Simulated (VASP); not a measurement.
Data:

```
CELL_PARAMETERS angstrom
      0.00000     3.24450     3.24450
      3.24450     0.00000     3.24450
      3.24450     3.24450     0.00000
ATOMIC_POSITIONS crystal
  Sn 0.00000 0.00000 0.00000
  Sn 0.25000 0.25000 0.25000
```

Level of theory: PBE GGA, VASP's PBE PAW potentials (set 64) (plane waves; VASP 6.6.1). Numerical set-up: 400 eV cut-off, 5×5×5 Γ-centred mesh, Gaussian smearing of 0.050 eV, potentials Sn_d.

Q: Give the stress tensor in GPa (positive for a compressed cell).

A: 
```
3.43  0.00  0.00
0.00  3.43  0.00
0.00  0.00  3.43
```
The pressure is its mean diagonal, 3.43 GPa.

The compound is Sn in the diamond structure, grey tin, stable below 13 °C. The cell was not relaxed at this level. The k-mesh is coarse (spacing up to 0.34 per Å, 2π included), so the numbers may not be converged in it.
